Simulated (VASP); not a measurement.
Computed with PBE GGA with D3 dispersion (Becke-Johnson damping), VASP's PBE PAW potentials (set 64) (plane waves; VASP).

A VASP calculation is set up with these files.

POSCAR:
```
MoSe2
1
    1.6388663917    -2.8386002740    -0.0000000000
    1.6388663917     2.8386002740    -0.0000000000
   -0.0000000000    -0.0000000000    12.7061068654
Mo Se
2 4
Direct
  0.3333330000   0.6666670000   0.2500000000
  0.6666670000   0.3333330000   0.7500000000
  0.3333330000   0.6666670000   0.8819872043
  0.6666670000   0.3333330000   0.3819872043
  0.6666670000   0.3333330000   0.1180127957
  0.3333330000   0.6666670000   0.6180127957
```

**INCAR**
```
ENCUT = 520   ! plane-wave cut-off (eV)
ISMEAR = 0
EDIFF = 1E-6   ! SCF stop (eV)
IVDW = 12   ! D3, Becke-Johnson
LREAL = .FALSE.   ! projection in real space or not
GGA = PE
IBRION = 2   ! conjugate gradients
ALGO = Normal
LCHARG = .FALSE.
NELM = 100
SYSTEM = MoSe2
NSW = 60
ISIF = 3
LASPH = .TRUE.   ! aspherical one-centre terms
LMAXMIX = 4
EDIFFG = -0.02   ! ionic stop
SIGMA = 0.05   ! width (eV)
PREC = Accurate
LWAVE = .FALSE.
```

File KPOINTS:
```
Automatic
0
Gamma
  7 7 2
0 0 0
```

POTCAR, in this order: Mo_sv Se (PBE.64 set). Program: vasp_std.

The run wrote:

### OSZICAR
```
       N       E                     dE             d eps       ncg     rms          rms(c)
DAV:   1     0.445380900213E+03    0.44538E+03   -0.29177E+04  1120   0.157E+03
DAV:   2    -0.160713463297E+02   -0.46145E+03   -0.45112E+03  1218   0.388E+02
DAV:   3    -0.412204805062E+02   -0.25149E+02   -0.24973E+02  1278   0.769E+01
DAV:   4    -0.417315980367E+02   -0.51112E+00   -0.50876E+00  1228   0.105E+01
DAV:   5    -0.417431356466E+02   -0.11538E-01   -0.11532E-01  1279   0.138E+00    0.253E+01
DAV:   6    -0.405352701618E+02    0.12079E+01   -0.16255E+01  1095   0.205E+01    0.760E+00
DAV:   7    -0.401654629785E+02    0.36981E+00   -0.10287E+01  1084   0.145E+01    0.684E+00
DAV:   8    -0.398044300878E+02    0.36103E+00   -0.15806E+00  1249   0.646E+00    0.173E+00
DAV:   9    -0.398093557247E+02   -0.49256E-02   -0.15126E-01  1304   0.188E+00    0.967E-01
DAV:  10    -0.398043864543E+02    0.49693E-02   -0.35692E-02  1230   0.106E+00    0.126E-01
DAV:  11    -0.398045998792E+02   -0.21342E-03   -0.10058E-03  1212   0.179E-01    0.572E-02
DAV:  12    -0.398045839016E+02    0.15978E-04   -0.30589E-04  1266   0.968E-02    0.143E-02
DAV:  13    -0.398045969314E+02   -0.13030E-04   -0.33786E-05  1174   0.316E-02    0.127E-02
DAV:  14    -0.398045972817E+02   -0.35026E-06   -0.78833E-06  1150   0.152E-02
   1 F= -.42684403E+02 E0= -.42684403E+02  d E =-.426844E+02
       N       E                     dE             d eps       ncg     rms          rms(c)
DAV:   1    -0.398045852482E+02    0.11683E-04   -0.72852E-03  1062   0.509E-01    0.816E-02
DAV:   2    -0.398045487002E+02    0.36548E-04   -0.58239E-04  1215   0.113E-01    0.359E-02
DAV:   3    -0.398045359703E+02    0.12730E-04   -0.17352E-04  1199   0.654E-02    0.317E-02
DAV:   4    -0.398045279176E+02    0.80527E-05   -0.28826E-05  1243   0.275E-02    0.139E-02
DAV:   5    -0.398045279243E+02   -0.66921E-08   -0.47602E-06  1065   0.102E-02
   2 F= -.42684464E+02 E0= -.42684464E+02  d E =-.607244E-04
       N       E                     dE             d eps       ncg     rms          rms(c)
DAV:   1    -0.398045605259E+02   -0.32608E-04   -0.28760E-04  1055   0.100E-01    0.161E-02
DAV:   2    -0.398045588661E+02    0.16599E-05   -0.21074E-05  1056   0.217E-02    0.712E-03
DAV:   3    -0.398045580726E+02    0.79350E-06   -0.62476E-06   979   0.131E-02
   3 F= -.42684468E+02 E0= -.42684468E+02  d E =-.649435E-04
       N       E                     dE             d eps       ncg     rms          rms(c)
DAV:   1    -0.398066054608E+02   -0.20466E-02   -0.60677E-03  1041   0.561E-01    0.121E-01
DAV:   2    -0.398064606583E+02    0.14480E-03   -0.15482E-03  1159   0.235E-01    0.486E-02
DAV:   3    -0.398064035734E+02    0.57085E-04   -0.36815E-04  1182   0.790E-02    0.178E-02
DAV:   4    -0.398063960948E+02    0.74786E-05   -0.44725E-05  1138   0.403E-02    0.126E-02
DAV:   5    -0.398063953210E+02    0.77380E-06   -0.35318E-06   964   0.103E-02
   4 F= -.42684509E+02 E0= -.42684509E+02  d E =-.412281E-04
```

### OUTCAR
```
------------------------ aborting loop because EDIFF is reached ----------------------------------------
 Edisp (eV)   -2.87811
  FORCE on cell =-STRESS in cart. coord.  units (eV):
  Direction    XX          YY          ZZ          XY          YZ          ZX
  --------------------------------------------------------------------------------------
  Total       0.02344     0.02344     0.09072     0.00000     0.00000     0.00000
  in kB       0.31752     0.31752     1.22875     0.00000     0.00000     0.00000
  external pressure =        0.62 kB  Pullay stress =        0.00 kB
  volume of cell :      118.29
      direct lattice vectors                 reciprocal lattice vectors
     1.639433412 -2.839582383  0.000000000     0.304983415 -0.176082231 -0.000000000
     1.639433412  2.839582383 -0.000000000     0.304983415  0.176082231  0.000000000
     0.000000000 -0.000000000 12.704668278     0.000000000  0.000000000  0.078711225
  FREE ENERGIE OF THE ION-ELECTRON SYSTEM (eV)
  ---------------------------------------------------
  free  energy   TOTEN  =       -42.6845090140 eV

  energy  without entropy=      -42.6845090140  energy(sigma->0) =      -42.68450901

 reached required accuracy - stopping structural energy minimisation
```
(Selected blocks of OUTCAR.)

**CONTCAR**
```
MoSe2
   1.00000000000000
     1.6394334121044647   -2.8395823825820901    0.0000000000000000
     1.6394334121044647    2.8395823825820901   -0.0000000000000000
     0.0000000000000000   -0.0000000000000000   12.7046682783226537
  Mo              Se
     2     4
Direct
     0.3333330000000032    0.6666669999999968    0.2500000000000000
     0.6666669999999968    0.3333330000000032    0.7500000000000000
     0.3333330000000032    0.6666669999999968    0.8818592665628811
     0.6666669999999968    0.3333330000000032    0.3818592665628812
     0.6666669999999968    0.3333330000000032    0.1181407334371189
     0.3333330000000032    0.6666669999999968    0.6181407334371189
```

The compound is MoSe2 in the 2H layered structure. This run relaxes it. Symmetry was kept, so distortions that lower it aren't found. The start is the result of an earlier pass.
